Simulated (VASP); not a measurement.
Computed with PBE GGA with spin-orbit coupling, VASP's PBE PAW potentials (set 64) (plane waves; VASP).

Input for VASP

POSCAR:
```
Nb
1
   -1.6836970000     1.6836970000     1.6836970000
    1.6836970000    -1.6836970000     1.6836970000
    1.6836970000     1.6836970000    -1.6836970000
Nb
1
Direct
  0.0000000000   0.0000000000   0.0000000000
```

**KPOINTS**
```
Automatic mesh
0
Gamma
11 11 11
0 0 0
```

INCAR:
```
SYSTEM = Nb
PREC = Accurate
ENCUT = 300
EDIFF = 1E-6
NELM = 100
ALGO = Normal
LREAL = .FALSE.
LASPH = .TRUE.
ISMEAR = -1
SIGMA = 0.1
GGA = PE
LMAXMIX = 4
LWAVE = .FALSE.
LCHARG = .FALSE.
ISIF = 2
LSORBIT = .TRUE.
LNONCOLLINEAR = .TRUE.
MAGMOM = 0.0 0.0 0.0
GGA_COMPAT = .FALSE.
LORBIT = 11
```

POTCAR, in this order: Nb_sv (PBE.64 set). Program: vasp_ncl.

Problem. What will the output report for the number of irreducible k-points (NKPTS), largest plane-wave count, number of space-group operations, FFT grid (NGX, NGY, NGZ)?

Solution. 
```json
{
 "number of irreducible k-points (NKPTS)": "56",
 "largest_plane_wave_count": "472",
 "number_of_space_group_operations": "48",
 "FFT grid (NGX, NGY, NGZ)": "16 × 16 × 16"
}
```

The structure comes from a computed database's Nb entry; how it stands against other phases isn't given here. The cell was not relaxed at this level. The run is one of a series of settings (GGA_COMPAT = .FALSE., LNONCOLLINEAR = .TRUE., LSORBIT = .TRUE., MAGMOM = 0.0 0.0 0.0, program vasp_ncl against the base run), some of them coarse on purpose.
